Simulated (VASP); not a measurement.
# ZnAg3Sb (Pm-3m) in VASP: a series of runs

Aim: see how the results for ZnAg3Sb move with the level of theory and the settings. Levels: PBE, r2SCAN. Tasks: relaxation of cell and atoms, relaxation of the atoms.

All numbers are computed with VASP 6.6.1; they aren't measurements. Logs are shortened: lines on timing, memory, paths and dates and some standing lists are left out, and cuts for length are marked.

### 1 The crystal as given

The structure is cubic, space group Pm-3m (No. 221). The conventional cell has a = 4.754 Å, b = 4.754 Å, c = 4.754 Å, α = 90.00°, β = 90.00°, γ = 90.00°. Around Zn (site symmetry m-3m) lie 6 Ag at 2.38 Å. Around Ag (site symmetry 4/mmm) lie 2 Zn at 2.38 Å. Sb (site symmetry m-3m) has 12 Ag at 3.36 Å as nearest neighbours.

The cell was built by a generator and needn't be a form met in nature.

### 2 Relaxation of cell and atoms, PBE

Contents of INCAR:

```
  PREC = Accurate
  ENCUT = 600
  EDIFF = 1E-6
  ISMEAR = 1
  SIGMA = 0.2
  LREAL = False
  LASPH = True
  NELM = 60
  ALGO = Normal
  ISIF = 3
  LWAVE = False
  LCHARG = False
  GGA = PE
  IBRION = 2
  NSW = 40
  EDIFFG = -0.01
```

Contents of KPOINTS:

```
regular mesh
0
Gamma
  6 6 6
```

Contents of POSCAR:

```
ZnAg3Sb
1.0
    4.7544963600      0.0000000000      0.0000000000
    0.0000000000      4.7544963600      0.0000000000
    0.0000000000      0.0000000000      4.7544963600
Zn Ag Sb
1 3 1
Direct
    0.5000000000      0.5000000000      0.5000000000
    0.0000000000      0.5000000000      0.5000000000
    0.5000000000      0.0000000000      0.5000000000
    0.5000000000      0.5000000000      0.0000000000
    0.0000000000      0.0000000000      0.0000000000
```

Potentials or basis: VASP PAW PBE potentials, release 64 (Zn, Ag, Sb).

Command:

```console
cat potpaw_PBE.64/Zn/POTCAR potpaw_PBE.64/Ag/POTCAR potpaw_PBE.64/Sb/POTCAR > POTCAR
mpirun -np 1 vasp_std > vasp.out
```

OUTCAR:

```text
PREC = Accurate
   ENCUT = 600
   EDIFF = 1E-6
   ISMEAR = 1
   LREAL = False
   LASPH = True
   NELM = 60
   ISIF = 3
   GGA = PE
   IBRION = 2
   NSW = 40
   EDIFFG = -0.01

 ion  position               nearest neighbor table
   1  0.500  0.500  0.500-   2 2.38   3 2.38   4 2.38   4 2.38   3 2.38   2 2.38
   2  0.000  0.500  0.500-   1 2.38   1 2.38   4 3.36   5 3.36   4 3.36   5 3.36   3 3.36   5 3.36
                             5 3.36   3 3.36   3 3.36   4 3.36   4 3.36   3 3.36
   3  0.500  0.000  0.500-   1 2.38   1 2.38   4 3.36   5 3.36   4 3.36   5 3.36   2 3.36   2 3.36
                             4 3.36   4 3.36   2 3.36   5 3.36   5 3.36   2 3.36
   4  0.500  0.500  0.000-   1 2.38   1 2.38   3 3.36   5 3.36   2 3.36   2 3.36   3 3.36   3 3.36
                             5 3.36   3 3.36   2 3.36   5 3.36   2 3.36   5 3.36
   5  0.000  0.000  0.000-   2 3.36   3 3.36   4 3.36   2 3.36   3 3.36   2 3.36   4 3.36   2 3.36
                             3 3.36   4 3.36   3 3.36   4 3.36

  LATTYP: Found a simple cubic cell.
 ALAT       =     4.7544963600

  Lattice vectors:

 A1 = (   4.7544963600,   0.0000000000,   0.0000000000)
 A2 = (   0.0000000000,   4.7544963600,   0.0000000000)
 A3 = (   0.0000000000,   0.0000000000,   4.7544963600)

Analysis of symmetry for initial positions (statically):
=====================================================================
 Subroutine PRICEL returns:
 Original cell was already a primitive cell.

 Routine SETGRP: Setting up the symmetry group for a
 simple cubic supercell.

 Subroutine GETGRP returns: Found 48 space group operations
 (whereof 48 operations were pure point group operations)
 out of a pool of 48 trial point group operations.

The static configuration has the point symmetry O_h .

Analysis of symmetry for dynamics (positions and initial velocities):
=====================================================================
 Subroutine PRICEL returns:
 Original cell was already a primitive cell.

 Routine SETGRP: Setting up the symmetry group for a
 simple cubic supercell.

 Subroutine GETGRP returns: Found 48 space group operations
 (whereof 48 operations were pure point group operations)
 out of a pool of 48 trial point group operations.

The dynamic configuration has the point symmetry O_h .

 Subroutine INISYM returns: Found 48 space group operations
 (whereof 48 operations are pure point group operations),
 and found     1 'primitive' translations

----------------------------------------------------------------------------------------

                                     Primitive cell

  volume of cell :     107.4765

[... 100 lines left out ...]
   NELECT =      50.0000    total number of electrons
   NUPDOWN=      -1.0000    fix difference up-down
   EMIN   =  10.00;   EMAX   =-10.00  energy-range for DOS
   EFERMI =   0.00;   METHOD = LEGACY
   ISMEAR =     1;   SIGMA  =   0.20  broadening in eV -4-tet -1-fermi 0-gaus
   EFERMI_NEDOS =   21; number of points for ismear=-14 and -15
   IALGO  =     38    algorithm
   IMIX   =      4    mixing-type and parameters
     AMIX     =   0.40;   BMIX     =  1.00
     AMIX_MAG =   1.60;   BMIX_MAG =  1.00
  volume/ion in A,a.u.               =      21.50       145.06
  Fermi-wavevector in a.u.,A,eV,Ry     =   1.268509  2.397135 21.893349  1.609116
  Thomas-Fermi vector in A             =   2.401600
   LORBIT       =      0    0 simple, 1 ext, 2 COOP (PROOUT), +10 PAW based schemes
   GGA     = PE    functional components
   LHFCALC =     F    Hartree Fock is set to
   AEXX    =    0.0000 exact exchange contribution
   IVDW    =     0    specifies the selected vdW correction
   LEPSILON=     F    determine dielectric tensor
   LRPA    =     F    only Hartree local field effects (RPA)
 conjugate gradient relaxation of ions
 non-spin polarized calculation
 Methfessel and Paxton  Order N= 1 SIGMA  =   0.20
  energy-cutoff  :      600.00
  volume of cell :      107.48
 maximum number of plane-waves:      3695
 NGX is ok and might be reduce to    40
   NGX = 19   NGY = 19   NGZ = 19

--------------------------------------- Ionic step        1  -------------------------------------------

 number of electron      49.9999984 magnetization

 Free energy of the ion-electron system (eV)
  ---------------------------------------------------
  ext. energy  EPLUGINS =         0.00000000
  ---------------------------------------------------
  free energy    TOTEN  =       -11.15485999 eV

  energy without entropy =      -11.14806709  energy(sigma->0) =      -11.15259569

------------------------ aborting loop because EDIFF is reached ----------------------------------------

  FORCE on cell =-STRESS in cart. coord.  units (eV):
  Direction    XX          YY          ZZ          XY          YZ          ZX
  --------------------------------------------------------------------------------------
  -------------------------------------------------------------------------------------
  Total        2.7929606      2.7929606      2.7929606     -0.0000000     -0.0000000      0.0000000
  in kB       41.6353135     41.6353135     41.6353135     -0.0000000     -0.0000000      0.0000000
  external PRESSURE =      41.6353135 kB  Pullay stress =       0.0000000 kB
[... 26 lines left out ...]
--------------------------------------- Ionic step        2  -------------------------------------------

 number of electron      50.0000004 magnetization

 E-fermi :   5.2616     XC(G=0): -10.2949

 val. band max:        5.2610796464   @ k =   0.5000   0.1667   0.0000
 cond. band min:       5.2824834336   @ k =   0.3333   0.3333   0.0000
 fundamental gap:      0.0214037872
 Fermi energy:         5.2616019313

 k-point     1 :       0.0000    0.0000    0.0000
  band No.  band energies     occupation
      1      -4.3052      2.00000
      2      -2.8857      2.00000
      3      -2.8857      2.00000
      4      -2.5252      2.00000
      5      -2.5252      2.00000
      6      -2.5252      2.00000
[... 687 lines left out ...]
--------------------------------------- Ionic step        3  -------------------------------------------

 number of electron      49.9999994 magnetization

 Free energy of the ion-electron system (eV)
  ---------------------------------------------------
  ext. energy  EPLUGINS =         0.00000000
  ---------------------------------------------------
  free energy    TOTEN  =       -11.23748107 eV

  energy without entropy =      -11.23311359  energy(sigma->0) =      -11.23602525

 E-fermi :   5.4584     XC(G=0): -10.3882

 val. band max:        5.3340591522   @ k =   0.5000   0.5000   0.3333
 cond. band min:       5.4628023914   @ k =   0.5000   0.1667   0.0000
 fundamental gap:      0.1287432393
 Fermi energy:         5.4584355062

 k-point     1 :       0.0000    0.0000    0.0000
  band No.  band energies     occupation
      1      -4.1953      2.00000
      2      -2.7640      2.00000
      3      -2.7640      2.00000
      4      -2.3948      2.00000
      5      -2.3948      2.00000
      6      -2.3948      2.00000
[... 681 lines left out ...]
  FREE ENERGIE OF THE ION-ELECTRON SYSTEM (eV)
  ---------------------------------------------------
  free  energy   TOTEN  =       -11.2374810744 eV

  energy  without entropy=      -11.2331135883  energy(sigma->0) =      -11.23602525

 reached required accuracy - stopping structural energy minimisation
```

OSZICAR:

```text
N       E                     dE             d eps       ncg     rms          rms(c)
DAV:   1     0.388772956682E+03    0.38877E+03   -0.25606E+04  1200   0.194E+03
[... 25 lines left out ...]
DAV:   1    -0.114730669755E+02   -0.24242E+00   -0.37100E+00  1296   0.195E+01    0.332E+00
DAV:   2    -0.112517460436E+02    0.22132E+00   -0.97186E-01  1410   0.123E+01    0.107E+00
DAV:   3    -0.112410480505E+02    0.10698E-01   -0.38733E-02  1248   0.172E+00    0.625E-01
DAV:   4    -0.112383629955E+02    0.26851E-02   -0.23592E-03  1354   0.922E-01    0.329E-01
DAV:   5    -0.112374755075E+02    0.88749E-03   -0.11755E-03  1316   0.276E-01    0.520E-02
DAV:   6    -0.112374811125E+02   -0.56050E-05   -0.77063E-05  1304   0.638E-02    0.142E-02
DAV:   7    -0.112374810744E+02    0.38121E-07   -0.55621E-06  1258   0.204E-02
   3 F= -.11237481E+02 E0= -.11236025E+02  d E =-.826211E-01
```

Run time: 4.4 min. Hardware: 1 thread of AMD EPYC 7R43 (Zen 3), shared host; peak memory 0.26 GiB.

What came out:

```yaml
Free_energy: -11.2375 eV
Relaxed_volume: 22.85 Å³/atom
Relaxed_cell: a = 4.852 Å, b = 4.852 Å, c = 4.852 Å, α = 90.00°, β = 90.00°, γ = 90.00°
Space_group_after_relaxing_to_0.05_Å: Pm-3m (No. 221)
Energy_gained_by_relaxing: 16.5 meV/atom
Ionic_steps: 3
Pressure_after_relaxing: 0.0 GPa
Band_gap_on_the_k_mesh: none (metal or under the smearing width)
```

The path:
| step | energy change (eV) | largest force (eV/Å) | pressure (GPa) | volume (Å³) |
| --- | --- | --- | --- | --- |
| 1 | 0.0000 | 0.0000 | 4.16 | 107.48 |
| 2 | -0.0758 | 0.0000 | -1.02 | 116.40 |
| 3 | -0.0826 | 0.0000 | 0.02 | 114.25 |

Final structure:
```yaml
crystal:
  lattice:
    - [4.85230, 0.00000, 0.00000]
    - [0.00000, 4.85230, 0.00000]
    - [0.00000, 0.00000, 4.85230]
  atoms:
    - { symbol: Zn, position: [0.50000, 0.50000, 0.50000] }
    - { symbol: Ag, position: [0.00000, 0.50000, 0.50000] }
    - { symbol: Ag, position: [0.50000, 0.00000, 0.50000] }
    - { symbol: Ag, position: [0.50000, 0.50000, 0.00000] }
    - { symbol: Sb, position: [0.00000, 0.00000, 0.00000] }
```

Levels at points of the mesh, in eV from the Fermi level:
```tsv
k point	band 23	band 24	band 25	band 26	band 27	band 28
(0.00, 0.00, 0.00)	-1.80	-1.80	-1.80	1.97	1.97	2.11
(0.50, 0.00, 0.00)	-1.65	-0.15	-0.15	0.88	1.07	1.07
(0.50, 0.50, 0.00)	-2.99	-2.99	0.59	2.13	2.21	2.21
(0.50, 0.50, 0.50)	-2.47	-2.47	-2.47	-0.78	-0.78	-0.78
```

Spin-orbit coupling is left out, which matters for the levels of Sb.

### 3 Relaxation of the atoms, r2SCAN

Contents of INCAR:

```
PREC     = Accurate       # precision mode
ENCUT    = 520            # plane-wave cutoff, eV
EDIFF    = 1E-7           # SCF threshold, eV
ISMEAR   = 1              # smearing method
SIGMA    = 0.2            # smearing width, eV
LREAL    = False          # projectors in reciprocal space
LASPH    = True           # aspherical terms in the spheres
NELM     = 100            # most SCF steps
ALGO     = Normal         # electronic algorithm
ISIF     = 2              # what is computed and relaxed
LWAVE    = False          # write WAVECAR
LCHARG   = False          # write CHGCAR
METAGGA  = R2SCAN         # meta-GGA
LMIXTAU  = True         
IBRION   = 2              # ionic algorithm
NSW      = 40             # ionic steps
EDIFFG   = -0.01          # ionic threshold
```

Contents of KPOINTS:

```
Automatic mesh
0
Gamma
  6 6 6
```

POSCAR is that of step 2.

Potentials or basis: VASP PAW PBE potentials, release 64 (Zn, Ag, Sb).

Command:

```console
cat potpaw_PBE.64/Zn/POTCAR potpaw_PBE.64/Ag/POTCAR potpaw_PBE.64/Sb/POTCAR > POTCAR
mpirun -np 1 vasp_std > vasp.out
```

OUTCAR:

```text
PREC = Accurate
   ENCUT = 520
   EDIFF = 1E-7
   ISMEAR = 1
   LREAL = False
   LASPH = True
   NELM = 100
   ISIF = 2
   METAGGA = R2SCAN
   IBRION = 2
   NSW = 40
   EDIFFG = -0.01

 ion  position               nearest neighbor table
   1  0.500  0.500  0.500-   2 2.38   3 2.38   4 2.38   4 2.38   3 2.38   2 2.38
   2  0.000  0.500  0.500-   1 2.38   1 2.38   4 3.36   5 3.36   4 3.36   5 3.36   3 3.36   5 3.36
                             5 3.36   3 3.36   3 3.36   4 3.36   4 3.36   3 3.36
   3  0.500  0.000  0.500-   1 2.38   1 2.38   4 3.36   5 3.36   4 3.36   5 3.36   2 3.36   2 3.36
                             4 3.36   4 3.36   2 3.36   5 3.36   5 3.36   2 3.36
   4  0.500  0.500  0.000-   1 2.38   1 2.38   3 3.36   5 3.36   2 3.36   2 3.36   3 3.36   3 3.36
                             5 3.36   3 3.36   2 3.36   5 3.36   2 3.36   5 3.36
   5  0.000  0.000  0.000-   2 3.36   3 3.36   4 3.36   2 3.36   3 3.36   2 3.36   4 3.36   2 3.36
                             3 3.36   4 3.36   3 3.36   4 3.36

  LATTYP: Found a simple cubic cell.
 ALAT       =     4.7544963600

  Lattice vectors:

[... 183 lines left out ...]

 val. band max:        6.0460956960   @ k =   0.3333   0.3333   0.0000
 cond. band min:       6.1917600962   @ k =   0.5000   0.1667   0.1667
 fundamental gap:      0.1456644003
 Fermi energy:         6.0711349927

 k-point     1 :       0.0000    0.0000    0.0000
  band No.  band energies     occupation
      1      -4.2543      2.00000
      2      -2.8548      2.00000
      3      -2.8548      2.00000
      4      -2.4639      2.00000
      5      -2.4639      2.00000
      6      -2.4639      2.00000
[... 649 lines left out ...]
     29      13.6169      0.00000
     30      13.6169      0.00000

------------------------ aborting loop because EDIFF is reached ----------------------------------------

  FORCE on cell =-STRESS in cart. coord.  units (eV):
  Direction    XX          YY          ZZ          XY          YZ          ZX
  --------------------------------------------------------------------------------------
  -------------------------------------------------------------------------------------
  Total        1.5292817      1.5292817      1.5292817      0.0000000     -0.0000000     -0.0000000
  in kB       22.7973579     22.7973579     22.7973579      0.0000000     -0.0000000     -0.0000000
  external PRESSURE =      22.7973579 kB  Pullay stress =       0.0000000 kB

 VOLUME and BASIS-vectors are now :
 -----------------------------------------------------------------------------
  energy-cutoff  :      520.00
  volume of cell :      107.48
      direct lattice vectors                 reciprocal lattice vectors
     4.754496360  0.000000000  0.000000000     0.210327220  0.000000000  0.000000000
     0.000000000  4.754496360  0.000000000     0.000000000  0.210327220  0.000000000
     0.000000000  0.000000000  4.754496360     0.000000000  0.000000000  0.210327220

 POSITION                                       TOTAL-FORCE (eV/Angst)
 -----------------------------------------------------------------------------------
      2.37725      2.37725      2.37725         0.000000      0.000000      0.000000
      0.00000      2.37725      2.37725         0.000000      0.000000      0.000000
      2.37725      0.00000      2.37725         0.000000      0.000000      0.000000
      2.37725      2.37725      0.00000         0.000000      0.000000      0.000000
      0.00000      0.00000      0.00000         0.000000      0.000000      0.000000
 -----------------------------------------------------------------------------------
    total drift:                                0.000000      0.000000      0.000000

  FREE ENERGIE OF THE ION-ELECTRON SYSTEM (eV)
  ---------------------------------------------------
  free  energy   TOTEN  =       -96.2256155221 eV

  energy  without entropy=      -96.2229358543  energy(sigma->0) =      -96.22472230

 reached required accuracy - stopping structural energy minimisation
```

Wall time 6.9 min (1 thread of AMD EPYC 7R43 (Zen 3), shared host); peak memory 0.22 GiB.

Results:

| Item | Value |
| --- | --- |
| Free energy | -96.2256 eV |
| Pressure after relaxing | 2.3 GPa |
| Band gap on the k mesh | none (metal or under the smearing width) |

Final structure:
```
Zn Ag Sb
1.0
     4.75450    0.00000    0.00000
     0.00000    4.75450    0.00000
     0.00000    0.00000    4.75450
Zn Ag Sb
1 3 1
Direct
  0.50000 0.50000 0.50000
  0.00000 0.50000 0.50000
  0.50000 0.00000 0.50000
  0.50000 0.50000 0.00000
  0.00000 0.00000 0.00000
```

Levels at points of the mesh, in eV from the Fermi level:
| k point | band 21 | band 22 | band 23 | band 24 | band 25 | band 26 | band 27 | band 28 | band 29 | band 30 |
| --- | --- | --- | --- | --- | --- | --- | --- | --- | --- | --- |
| (0.00, 0.00, 0.00) | -4.19 | -2.83 | -2.10 | -2.10 | -2.10 | 2.26 | 2.26 | 2.26 | 2.28 | 2.28 |
| (0.50, 0.00, 0.00) | -4.34 | -4.20 | -1.53 | -0.22 | -0.22 | 1.04 | 1.09 | 1.09 | 3.20 | 3.98 |
| (0.50, 0.50, 0.00) | -4.48 | -3.85 | -3.28 | -3.28 | 0.63 | 2.48 | 2.52 | 2.52 | 2.83 | 3.91 |
| (0.50, 0.50, 0.50) | -4.31 | -4.31 | -2.80 | -2.80 | -2.80 | -0.76 | -0.76 | -0.76 | 7.55 | 7.55 |

Caveat: the relaxation stopped at its first step, so nothing moved; the PAW data sets were made with another functional, which shifts forces and pressure a little. Spin-orbit coupling is left out, which matters for the levels of Sb.

### 4 The reference run

An earlier run on the cell as given: functional PBE; potentials or basis VASP PAW PBE potentials, release 64 (Zn, Ag, Sb); cutoff 520 eV; k mesh 6 × 6 × 6; occupations fermi-dirac, width 0.05 eV; no spin polarisation.

- Pressure: 4.2 GPa
- Band gap on the k mesh: none (metal or under the smearing width)

### 5 The runs side by side

| task | level | cell | cutoff (eV) | smearing | gap on the mesh (eV) | pressure (GPa) |
| --- | --- | --- | --- | --- | --- | --- |
| relaxation of cell and atoms | PBE | relaxed | 600 | methfessel-paxton 0.2 eV | none | 0.0 |
| relaxation of the atoms | r2SCAN | atoms relaxed | 520 | methfessel-paxton 0.2 eV | none | 2.3 |
| single point | PBE | as given | 520 | fermi-dirac 0.05 eV | none | 4.2 |

Alike in all rows: potentials or basis VASP PAW PBE potentials, release 64 (Zn, Ag, Sb); no spin polarisation; k mesh 6 × 6 × 6.

Caveats: the relaxation stopped at its first step, so nothing moved (some runs); the PAW data sets were made with another functional, which shifts forces and pressure a little (some runs).

Absolute energies hang on the potentials; compare differences alone.
